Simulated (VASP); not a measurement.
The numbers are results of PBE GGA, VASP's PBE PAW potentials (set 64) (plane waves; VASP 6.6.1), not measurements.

The input files of a VASP run:

**POSCAR**
```
VN
1.0
  0.0000000000   2.0700000000   2.0700000000
  2.0700000000   0.0000000000   2.0700000000
  2.0700000000   2.0700000000   0.0000000000
V N
1 1
Cart
  0.0000000000   0.0000000000   0.0000000000
  2.0700000000   2.0700000000   2.0700000000
```

File KPOINTS:
```
Automatic mesh
0
Gamma
19 19 19
0 0 0
```

### INCAR
```
SYSTEM = VN
PREC = Accurate
ENCUT = 520
EDIFF = 1E-6
NELM = 100
ALGO = Normal
LREAL = .FALSE.
LASPH = .TRUE.
ISMEAR = 1
SIGMA = 0.1
GGA = PE
LMAXMIX = 4
LWAVE = .FALSE.
LCHARG = .FALSE.
ISIF = 2
```

POTCAR, in this order: V_sv N (PBE.64 set). Program: vasp_std.

Gaps are read on the run's mesh, which can miss a band edge.

**Question.** What does the run give for the energy per atom (σ→0), pressure, band gap (on the k-mesh)?

**Answer.** 
```json
{
 "energy per atom (σ→0)": "-9.648 eV/atom",
 "band gap (on the k-mesh)": "none (metal, semimetal or under 0.01 eV)",
 "pressure": "-45.0 kbar"
}
```

File OSZICAR:
```
...
DAV:   8    -0.193160605220E+02    0.13893E+00   -0.83368E-01  6207   0.137E+01    0.129E+00
DAV:   9    -0.192984666561E+02    0.17594E-01   -0.51190E-02  6146   0.331E+00    0.376E-01
DAV:  10    -0.192971604538E+02    0.13062E-02   -0.53606E-03  7182   0.956E-01    0.330E-01
DAV:  11    -0.192968391987E+02    0.32126E-03   -0.25990E-03  5775   0.690E-01    0.163E-01
DAV:  12    -0.192967825337E+02    0.56665E-04   -0.26874E-04  5770   0.236E-01    0.243E-02
DAV:  13    -0.192967848262E+02   -0.22924E-05   -0.70321E-06  6495   0.249E-02    0.848E-03
DAV:  14    -0.192967844816E+02    0.34459E-06   -0.91404E-07  2898   0.122E-02
   1 F= -.19296784E+02 E0= -.19296505E+02  d E =-.837465E-03
```

The compound is VN in the rock salt structure, which distorts at low temperature. The cell was not relaxed at this level. The run is one of a series of settings (KPOINTS 19×19×19 Γ-centred mesh against the base run), some of them coarse on purpose. The run is not spin-polarised, so no magnetic state was tried. VASP warned that the highest band is occupied, so more bands are needed.
